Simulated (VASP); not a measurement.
Consider the following.

```
CELL_PARAMETERS angstrom
      4.59471     0.00000     0.00000
      0.00000     4.59471     0.00000
      0.00000     0.00000     2.94372
ATOMIC_POSITIONS crystal
  Ti 0.00000 0.00000 0.00000
  Ti 0.50000 0.50000 0.50000
  O  0.30427 0.30427 0.00000
  O  0.80427 0.19573 0.50000
  O  0.19573 0.80427 0.50000
  O  0.69573 0.69573 0.00000
```

Computed with PBEsol GGA, VASP's PBE PAW potentials (set 64) (plane waves; VASP 6.6.1). Numerical set-up: 600 eV cut-off, 8×8×10 Γ-centred mesh, Gaussian smearing of 0.050 eV, potentials Ti_sv O.

Each row applies one change to this cell, which was relaxed at other settings and keeps the small stress of the first row; at a fixed cut-off the stress holds a Pulay part, so it need not integrate to ΔE exactly. Stress is in GPa, positive when the cell is compressed; gaps are those on the k-mesh, and 0.00 means metallic.

```
change                                ΔE (meV/atom)    σxx    σyy    σzz  largest shear component, with its sign (GPa)  largest force (eV/Å)  gap (eV)
------------------------------------  -------------  -----  -----  -----  --------------------------------------------  --------------------  --------
none                                            0.0  -0.35  -0.35  -0.52                                          0.00                 0.015      1.83
atom 6 (O) moved by 0.020 Å along x             0.4  -0.55  -0.42  -0.70                                          0.08                 0.275      1.80
atom 6 (O) moved by -0.020 Å along x            0.3  -0.10  -0.22  -0.28                                         -0.05                 0.244      1.85
atom 6 (O) moved by 0.040 Å along x             1.6  -0.77  -0.48  -0.86                                          0.18                 0.537      1.77
atom 6 (O) moved by -0.040 Å along x            1.4   0.14  -0.07  -0.01                                         -0.08                 0.501      1.86
atom 6 (O) moved by 0.070 Å along x             4.8  -1.05  -0.50  -1.00                                          0.39                 0.934      1.70
atom 6 (O) moved by -0.070 Å along x            4.5   0.53   0.20   0.48                                         -0.08                 0.883      1.88
atom 6 (O) moved by 0.100 Å along x             9.8  -1.28  -0.43  -1.04                                          0.67                 1.336      1.64
atom 6 (O) moved by -0.100 Å along x            9.2   0.94   0.54   1.06                                         -0.03                 1.263      1.89
atom 6 (O) moved by 0.140 Å along x            19.2  -1.53  -0.22  -0.96                                          1.15                 1.881      1.57
atom 6 (O) moved by -0.140 Å along x           18.0   1.52   1.09   1.99                                          0.08                 1.763      1.89
atom 6 (O) moved by 0.180 Å along x            31.8  -1.68   0.17  -0.72                                          1.77                 2.439      1.51
atom 6 (O) moved by -0.180 Å along x           29.7   2.12   1.74   3.06                                          0.26                 2.257      1.90
```

Failed runs are left out, and for metals the shear rows, which the mesh's noise covers.

The compound is TiO2 in the rutile structure.
